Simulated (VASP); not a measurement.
Calculation: PBE GGA, VASP's PBE PAW potentials (set 64) (plane waves; VASP).

A VASP calculation is set up with these files.

### POSCAR
```
SiC
3.1172120
  0.0000000000   0.7071067190   0.7071067190
  0.7071067190   0.0000000000   0.7071067190
  0.7071067190   0.7071067190   0.0000000000
Si C
1 1
Cart
  0.0000000000   0.0000000000   0.0000000000
  0.3535533595   0.3535533595   0.3535533595
```

INCAR:
```
SYSTEM = SiC
PREC = Accurate
ENCUT = 520
EDIFF = 1E-8
NELM = 100
ALGO = Normal
LREAL = .FALSE.
LASPH = .TRUE.
ISMEAR = 0
SIGMA = 0.01
GGA = PE
LWAVE = .FALSE.
LCHARG = .FALSE.
LEPSILON = .TRUE.
```

### KPOINTS
```
Automatic mesh
0
Gamma
10 10 10
0 0 0
```

POTCAR, in this order: Si C (PBE.64 set). Program: vasp_std.

Output of the run:

### OUTCAR
```


 HEAD OF MICROSCOPIC STATIC DIELECTRIC TENSOR (INDEPENDENT PARTICLE, excluding Hartree and local field effects)
 ------------------------------------------------------
           7.331346     0.000000     0.000000
           0.000000     7.331346     0.000000
           0.000000     0.000000     7.331346
 ------------------------------------------------------

 MACROSCOPIC STATIC DIELECTRIC TENSOR (including local field effects in DFT)
 ------------------------------------------------------
           7.097330     0.000000    -0.000000
          -0.000000     7.097330    -0.000000
           0.000000    -0.000000     7.097330
 ------------------------------------------------------

 PIEZOELECTRIC TENSOR (including local field effects)  for field in x, y, z        (e  Angst)
          XX          YY          ZZ          XY          YZ          ZX
  --------------------------------------------------------------------------------
  x    -0.00000    -0.00000     0.00000     0.00000    -1.30317     0.00000
  y     0.00000     0.00000    -0.00000     0.00000     0.00000    -1.30317
  z    -0.00000     0.00000    -0.00000    -1.30317     0.00000     0.00000

 PIEZOELECTRIC TENSOR (including local field effects)  for field in x, y, z        (C/m^2)
          XX          YY          ZZ          XY          YZ          ZX
  --------------------------------------------------------------------------------
  x    -0.00000    -0.00000     0.00000     0.00000    -0.97483     0.00000
  y     0.00000     0.00000    -0.00000     0.00000     0.00000    -0.97483
  z    -0.00000     0.00000    -0.00000    -0.97483     0.00000     0.00000

 BORN EFFECTIVE CHARGES (including local field effects) (in |e|, cummulative output)
 ---------------------------------------------------------------------------------
 ion    1
    1     2.66993     0.00000     0.00000
    2     0.00000     2.66993     0.00000
    3     0.00000     0.00000     2.66993
 ion    2
    1    -2.66993     0.00000     0.00000
    2     0.00000    -2.66993     0.00000
    3     0.00000     0.00000    -2.66993
```
(Selected blocks of OUTCAR.)

The compound is SiC in the zinc blende structure. This cell is one point of a volume scan, at 1.02 of the reference volume.
